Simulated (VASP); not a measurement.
Energy against volume of Be₂C (antifluorite). Level of theory: LDA (Ceperley-Alder, Perdew-Zunger), VASP's LDA PAW potentials (set 64) (plane waves; VASP 6.6.1). Settings: 520 eV cut-off, 9×9×9 Γ-centred mesh, Gaussian smearing of 0.050 eV, potentials Be C.

| V (Å³/atom) | E (eV/atom) |
|---|---|
| 6.108 | -6.45928 |
| 6.303 | -6.47259 |
| 6.498 | -6.47686 |
| 6.693 | -6.47322 |

### Question
Fit these four points and predict the energy of the run at 6.887 Å³/atom.

### Answer
A cubic in V^(−2/3), the third-order Birch-Murnaghan form, passes through the four points with V0 = 6.50 Å³/atom and B0 = 216 GPa, and gives -6.4627 eV/atom there. The run gave -6.4627 eV/atom, +0.0 meV/atom from the fit; all five points give B0 = 216 GPa.

The compound is Be2C in the antifluorite structure. It was relaxed first.
